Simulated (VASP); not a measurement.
# AlTc12 in VASP: single point with PBE

Aim: the single point of AlTc12 with PBE.

All numbers are computed with VASP 6.6.1; they aren't measurements. Logs are shortened: lines on timing, memory, paths and dates and some standing lists are left out, and cuts for length are marked.

## Step 1: The cell of the first run

The cell holds a slab with vacuum, 13 atoms: a = 5.480 Å, b = 5.480 Å, c = 15.395 Å, α = 90.00°, β = 90.00°, γ = 60.00°.

## Step 2: Single point, PBE

INCAR reads:

```
SYSTEM = AlTc12
ALGO     = Normal         ! electronic algorithm
EDIFF    = 1E-6           ! SCF threshold, eV
ENCUT    = 520            ! plane-wave cutoff, eV
GGA      = PE             ! functional
ISIF     = 2              ! what is computed and relaxed
ISMEAR   = 0              ! smearing method
LASPH    = .TRUE.         ! aspherical terms in the spheres
LCHARG   = .FALSE.        ! write CHGCAR
LREAL    = .FALSE.        ! projectors in reciprocal space
LWAVE    = .FALSE.        ! write WAVECAR
NBANDS   = 92             ! bands
NELM     = 80             ! most SCF steps
PREC     = Accurate       ! precision mode
SIGMA    = 0.1            ! smearing width, eV
```

KPOINTS reads:

```
k-points
0
G
  4 4 1
  0 0 0
```

POSCAR reads:

```
AlTc12
1.0
    5.4800000000      0.0000000000      0.0000000000
    2.7400000000      4.7458190000      0.0000000000
    0.0000000000      0.0000000000     15.3949600000
Tc Al
12 1
Direct
    0.0000000000      0.0000000000      0.0649563234
    0.5000000000      0.0000000000      0.0649563234
   -0.0000000527      0.5000001054      0.0649563234
    0.4999999473      0.5000001054      0.0649563234
   -0.1603735544      0.3299065978      0.2013547940
    0.3376781265      0.3310733089      0.2045523340
   -0.1599371369      0.8299016461      0.2013087400
    0.3301311870      0.8350463850      0.1998267615
   -0.0076167678      0.0034729517      0.3457545197
    0.5028861539     -0.0161285123      0.3397541143
    0.0058855247      0.4960720162      0.3428924791
    0.5016848852      0.5137543172      0.3398637606
    0.4328096492      0.2831675629      0.4698596164
```

Potentials or basis: VASP PAW PBE potentials, release 64 (Tc_pv, Al).

Run with:

```sh
$ cat potpaw_PBE.64/Tc_pv/POTCAR potpaw_PBE.64/Al/POTCAR > POTCAR
$ mpirun -np 1 vasp_std > vasp.out
```

OUTCAR:

```text
SYSTEM = AlTc12
   EDIFF = 1E-6
   ENCUT = 520
   GGA = PE
   ISIF = 2
   ISMEAR = 0
   LASPH = .TRUE.
   LREAL = .FALSE.
   NELM = 80
   PREC = Accurate

 ion  position               nearest neighbor table
   1  0.000  0.000  0.065-   8 2.60   7 2.62   5 2.62   4 2.74   3 2.74   2 2.74   2 2.74   3 2.74
                             4 2.74
   2  0.500  0.000  0.065-   8 2.61   7 2.65   6 2.66   3 2.74   4 2.74   1 2.74   1 2.74   4 2.74
                             3 2.74
   3  1.000  0.500  0.065-   7 2.62   5 2.62   6 2.68   2 2.74   1 2.74   4 2.74   4 2.74   1 2.74
                             2 2.74
   4  0.500  0.500  0.065-   8 2.62   5 2.65   6 2.66   1 2.74   2 2.74   3 2.74   3 2.74   2 2.74
                             1 2.74
   5  0.840  0.330  0.201-   1 2.62   3 2.62   4 2.65  12 2.67  11 2.69   8 2.70   9 2.71   6 2.73
                             7 2.74   7 2.74   6 2.75   8 2.78
   6  0.338  0.331  0.205-  11 2.65  12 2.66  10 2.66   2 2.66   4 2.66   3 2.68   7 2.73   5 2.73
                             8 2.74   8 2.74   5 2.75   7 2.75
   7  0.840  0.830  0.201-   3 2.62   1 2.62   2 2.65  10 2.67  11 2.69   8 2.70   9 2.71   6 2.73
                             5 2.74   5 2.74   6 2.75   8 2.78
   8  0.330  0.835  0.200-   1 2.60   2 2.61   4 2.62  10 2.64  12 2.64   7 2.70   5 2.70   6 2.74
                             6 2.74   9 2.76   5 2.78   7 2.78
   9  0.992  0.003  0.346-   7 2.71   5 2.71  11 2.74  10 2.74  12 2.74  11 2.74  12 2.75  10 2.75
                             8 2.76  13 3.27
  10  0.503  0.984  0.340-  13 2.49  12 2.58   8 2.64   6 2.66   7 2.67  11 2.72   9 2.74   9 2.75
                            11 2.77  12 2.90
  11  0.006  0.496  0.343-   6 2.65   5 2.69   7 2.69  10 2.72  12 2.72   9 2.74   9 2.74  10 2.77
                            12 2.77  13 2.82
  12  0.502  0.514  0.340-  13 2.49  10 2.58   8 2.64   6 2.66   5 2.67  11 2.72   9 2.74   9 2.75
                            11 2.77  10 2.90
  13  0.433  0.283  0.470-  10 2.49  12 2.49  11 2.82   9 3.27

  LATTYP: Found a hexagonal cell.
 ALAT       =     5.4799998158
 C/A-ratio  =     2.8092993645

  Lattice vectors:

 A1 = (  -2.7400000000,  -4.7458190000,   0.0000000000)
 A2 = (   5.4800000000,   0.0000000000,   0.0000000000)
 A3 = (   0.0000000000,   0.0000000000,  15.3949600000)

Analysis of symmetry for initial positions (statically):
=====================================================================
 Subroutine PRICEL returns:
 Original cell was already a primitive cell.

 Routine SETGRP: Setting up the symmetry group for a
 hexagonal supercell.

 Subroutine GETGRP returns: Found  1 space group operations
 (whereof  1 operations were pure point group operations)
 out of a pool of 24 trial point group operations.

The static configuration has the point symmetry C_1 .

Analysis of symmetry for dynamics (positions and initial velocities):
=====================================================================
 Subroutine PRICEL returns:
 Original cell was already a primitive cell.

 Routine SETGRP: Setting up the symmetry group for a
 hexagonal supercell.

 Subroutine GETGRP returns: Found  1 space group operations
 (whereof  1 operations were pure point group operations)
 out of a pool of 24 trial point group operations.

The dynamic configuration has the point symmetry C_1 .

 Subroutine INISYM returns: Found  1 space group operations
 (whereof  1 operations are pure point group operations),
 and found     1 'primitive' translations

----------------------------------------------------------------------------------------

                                     Primitive cell

  volume of cell :     400.3781

  direct lattice vectors                    reciprocal lattice vectors
     5.480000000  0.000000000  0.000000000     0.182481752 -0.105355893  0.000000000
     2.740000000  4.745819000  0.000000000     0.000000000  0.210711787  0.000000000
     0.000000000  0.000000000 15.394960000     0.000000000  0.000000000  0.064956323

  length of vectors
[... 30 lines left out ...]
                12          12
                13          13

----------------------------------------------------------------------------------------

 KPOINTS: k-points

Automatic generation of k-mesh.
 Grid dimensions read from file:
 generate k-points for:    4    4    1

 Generating k-lattice:

  Cartesian coordinates                     Fractional coordinates (reciprocal lattice)
     0.045620438 -0.026338973  0.000000000     0.250000000  0.000000000  0.000000000
     0.000000000  0.052677947  0.000000000     0.000000000  0.250000000  0.000000000
     0.000000000  0.000000000  0.064956323     0.000000000  0.000000000  1.000000000

  Length of vectors
     0.052677945  0.052677947  0.064956323

  Shift w.r.t. Gamma in fractional coordinates (k-lattice)
     0.000000000  0.000000000  0.000000000

 Subroutine IBZKPT returns following result:
 ===========================================

 Found     10 irreducible k-points:

 Following reciprocal coordinates:
            Coordinates               Weight
  0.000000  0.000000  0.000000      1.000000
  0.250000  0.000000  0.000000      2.000000
  0.250000  0.250000  0.000000      2.000000
  0.000000  0.250000  0.000000      2.000000
  0.500000  0.000000  0.000000      1.000000
  0.500000  0.500000  0.000000      1.000000
  0.000000  0.500000  0.000000      1.000000
  0.500000  0.250000  0.000000      2.000000
  0.250000  0.500000  0.000000      2.000000
 -0.250000  0.250000  0.000000      2.000000
   k-points           NKPTS =     10   k-points in BZ     NKDIM =     10   number of bands    NBANDS=     92
   number of dos      NEDOS =    301   number of ions     NIONS =     13
   total plane-waves  NPLWV = 211680
   dimension x,y,z NGX =    42 NGY =   42 NGZ =  120
   dimension x,y,z NGXF=    84 NGYF=   84 NGZF=  240
   ions per type =              12   1
   NGX,Y,Z   is equivalent  to a cutoff of  12.74, 12.74, 12.96 a.u.
   NGXF,Y,Z  is equivalent  to a cutoff of  25.48, 25.48, 25.92 a.u.
 SYSTEM =  AlTc12
   PREC   = accura    normal or accurate (medium, high low for compatibility)
   ISTART =      0    job   : 0-new  1-cont  2-samecut
   ICHARG =      2    charge: 1-file 2-atom 10-const
   ISPIN  =      1    spin polarized calculation?
   LNONCOLLINEAR =      F non collinear calculations
   LSORBIT =      F    spin-orbit coupling
   LASPH  =      T    aspherical Exc in radial PAW
   ENCUT  =  520.0 eV  38.22 Ry    6.18 a.u.  10.19 10.19 28.62*2*pi/ulx,y,z
   NELM   =     80;   NELMIN=  2; NELMDL= -5     # of ELM steps
   EDIFF  = 0.1E-05   stopping-criterion for ELM
   LREAL  =      F    real-space projection
[... 7 lines left out ...]
   TEBEG  =    0.0;   TEEND  =   0.0 temperature during run
   PSTRESS=    0.0 pullay stress
   NELECT =     159.0000    total number of electrons
   NUPDOWN=      -1.0000    fix difference up-down
   EMIN   =  10.00;   EMAX   =-10.00  energy-range for DOS
   EFERMI =   0.00;   METHOD = LEGACY
   ISMEAR =     0;   SIGMA  =   0.10  broadening in eV -4-tet -1-fermi 0-gaus
   EFERMI_NEDOS =   21; number of points for ismear=-14 and -15
   IALGO  =     38    algorithm
   IMIX   =      4    mixing-type and parameters
     AMIX     =   0.40;   BMIX     =  1.00
     AMIX_MAG =   1.60;   BMIX_MAG =  1.00
  volume/ion in A,a.u.               =      30.80       207.84
  Fermi-wavevector in a.u.,A,eV,Ry     =   1.203327  2.273959 19.701190  1.447997
  Thomas-Fermi vector in A             =   2.339084
   LORBIT       =      0    0 simple, 1 ext, 2 COOP (PROOUT), +10 PAW based schemes
   GGA     = PE    functional components
   LHFCALC =     F    Hartree Fock is set to
   AEXX    =    0.0000 exact exchange contribution
   IVDW    =     0    specifies the selected vdW correction
   LEPSILON=     F    determine dielectric tensor
   LRPA    =     F    only Hartree local field effects (RPA)
 non-spin polarized calculation
 Gauss-broadening in eV      SIGMA  =   0.10
  energy-cutoff  :      520.00
  volume of cell :      400.38
 maximum number of plane-waves:     10804
 NGX is ok and might be reduce to    42
   NGX = 21   NGY = 21   NGZ = 57

 number of electron     159.0000014 magnetization

 Free energy of the ion-electron system (eV)
  ---------------------------------------------------
  ext. energy  EPLUGINS =         0.00000000
  ---------------------------------------------------
  free energy    TOTEN  =      -119.94235354 eV

  energy without entropy =     -119.85495854  energy(sigma->0) =     -119.89865604

 E-fermi :   3.6055     XC(G=0):  -7.6746

 val. band max:        3.5880228077   @ k =   0.0000   0.0000   0.0000
 cond. band min:       3.6283427688   @ k =   0.2500   0.0000   0.0000
 fundamental gap:      0.0403199611
 Fermi energy:         3.6055066587

 k-point     1 :       0.0000    0.0000    0.0000
  band No.  band energies     occupation
      1     -35.9057      2.00000
      2     -35.8783      2.00000
      3     -35.8758      2.00000
      4     -35.8668      2.00000
      5     -35.8318      2.00000
      6     -35.8150      2.00000
[... 929 lines left out ...]
     90       4.9353      0.00000
     91       5.1310      0.00000
 [bands above 91 left out]

------------------------ aborting loop because EDIFF is reached ----------------------------------------

  FORCE on cell =-STRESS in cart. coord.  units (eV):
  Direction    XX          YY          ZZ          XY          YZ          ZX
  --------------------------------------------------------------------------------------
  -------------------------------------------------------------------------------------
  Total       -6.9414120     -5.2811822     -0.8205996      1.3987911      0.3416057     -0.5115699
  in kB      -27.7771774    -21.1335004     -3.2837613      5.5974879      1.3669900     -2.0471294
  external PRESSURE =     -17.3981464 kB  Pullay stress =       0.0000000 kB

 VOLUME and BASIS-vectors are now :
 -----------------------------------------------------------------------------
  energy-cutoff  :      520.00
  volume of cell :      400.38
      direct lattice vectors                 reciprocal lattice vectors
     5.480000000  0.000000000  0.000000000     0.182481752 -0.105355893  0.000000000
     2.740000000  4.745819000  0.000000000     0.000000000  0.210711787  0.000000000
     0.000000000  0.000000000 15.394960000     0.000000000  0.000000000  0.064956323

 POSITION                                       TOTAL-FORCE (eV/Angst)
 -----------------------------------------------------------------------------------
      0.00000      0.00000      1.00000        -0.001877     -0.002020      0.076677
      2.74000      0.00000      1.00000         0.051430      0.084920     -0.019638
      6.85000      2.37291      1.00000         0.075967     -0.048910      0.108219
      4.11000      2.37291      1.00000        -0.052144     -0.088219     -0.019250
      5.50510      1.56568      3.09985         0.002519     -0.004959     -0.009570
      2.75762      1.57121      3.14907         0.000945      0.000995      0.002483
      6.87748      3.93856      3.09914         0.006851      0.004185     -0.008769
      4.09715      3.96298      3.07633        -0.001613     -0.001726     -0.005820
      5.44778      0.01648      5.32288         0.006018     -0.002496     -0.030409
      5.45162      4.66928      5.23050        -0.000903     -0.005957     -0.025740
      1.39149      2.35427      5.27882        -0.005627      0.006979     -0.031862
      4.15692      2.43818      5.23219         0.010355      0.002576     -0.031128
      3.14768      1.34386      7.23347        -0.091922      0.054631     -0.005193
 -----------------------------------------------------------------------------------
    total drift:                               -0.000921      0.000498     -0.000593

  FREE ENERGIE OF THE ION-ELECTRON SYSTEM (eV)
  ---------------------------------------------------
  free  energy   TOTEN  =      -119.9423535440 eV

  energy  without entropy=     -119.8549585372  energy(sigma->0) =     -119.89865604
```

Wall time 14 min (1 thread of AMD EPYC 7R13 (Zen 3), shared host); peak memory 0.6 GiB.

What came out:

```yaml
Free_energy: -119.9424 eV
Largest_force: 0.141 eV/Å
Band_gap_on_the_k_mesh: zero (an odd number of electrons rules out a gap without spin polarisation)
```

Forces in eV/Å, atoms in the order of the input:
```
Tc  -0.002 -0.002  0.077
Tc   0.051  0.085 -0.020
Tc   0.076 -0.049  0.108
Tc  -0.052 -0.088 -0.019
Tc   0.003 -0.005 -0.010
Tc   0.001  0.001  0.002
Tc   0.007  0.004 -0.009
Tc  -0.002 -0.002 -0.006
Tc   0.006 -0.002 -0.030
Tc  -0.001 -0.006 -0.026
Tc  -0.006  0.007 -0.032
Tc   0.010  0.003 -0.031
Al  -0.092  0.055 -0.005
```

Levels at points of the mesh, in eV from the Fermi level:
```
           k point  band 78  band 79  band 80  band 81  band 82  band 83  band 84  band 85  band 86  band 87
(0.00, 0.00, 0.00)     0.36     0.41     0.44     0.53     0.89     0.99     1.16     1.64     1.67     1.70
(0.50, 0.00, 0.00)    -0.47    -0.40    -0.34    -0.28    -0.12     0.24     0.33     0.55     0.63     0.70
(0.50, 0.50, 0.00)    -0.51    -0.41    -0.32    -0.30    -0.18     0.36     0.38     0.47     0.62     0.65
(0.00, 0.50, 0.00)    -0.51    -0.41    -0.31    -0.30    -0.18     0.36     0.37     0.47     0.62     0.64
```

Caveat: there is no dipole correction, which matters where the two faces differ.

The gap in the log of VASP goes by the Fermi energy; the results here count the filled bands.